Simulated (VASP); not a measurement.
Given:

```
CELL_PARAMETERS angstrom
      1.91581    -3.31827     0.00000
      1.91581     3.31827     0.00000
      0.00000     0.00000     5.46450
ATOMIC_POSITIONS crystal
  La 0.33333 0.66667 0.23311
  La 0.66667 0.33333 0.76689
  O  0.00000 0.00000 0.00000
  O  0.33333 0.66667 0.65641
  O  0.66667 0.33333 0.34359
```

Level of theory: PBEsol GGA, VASP's PBE PAW potentials (set 64) (plane waves; VASP). Settings: 620 eV cut-off, 7×7×4 Γ-centred mesh, Gaussian smearing of 0.050 eV, potentials La O.

Q: The ions, cell shape and volume at an external pressure of 20.0 GPa are relaxed. What does this cell relax into?

A: 
```
CELL_PARAMETERS angstrom
      1.91723    -3.32075     0.00000
      1.91723     3.32075     0.00000
      0.00000     0.00000     5.46783
ATOMIC_POSITIONS crystal
  La 0.33333 0.66667 0.23300
  La 0.66667 0.33333 0.76700
  O  0.00000 0.00000 0.00000
  O  0.33333 0.66667 0.65638
  O  0.66667 0.33333 0.34362
```
Space group P-3m1 (164), at a tolerance of 0.03 Å.

Q: How do energy and volume change from the first to the last step?

A: The energy (σ→0) changes by -3.7 meV/atom and the volume by +0.2 %, in 3 ionic steps.

The compound is La2O3 in the a-type structure. This run relaxes it under an external pressure of 20 GPa. Symmetry was kept, so distortions that lower it aren't found.
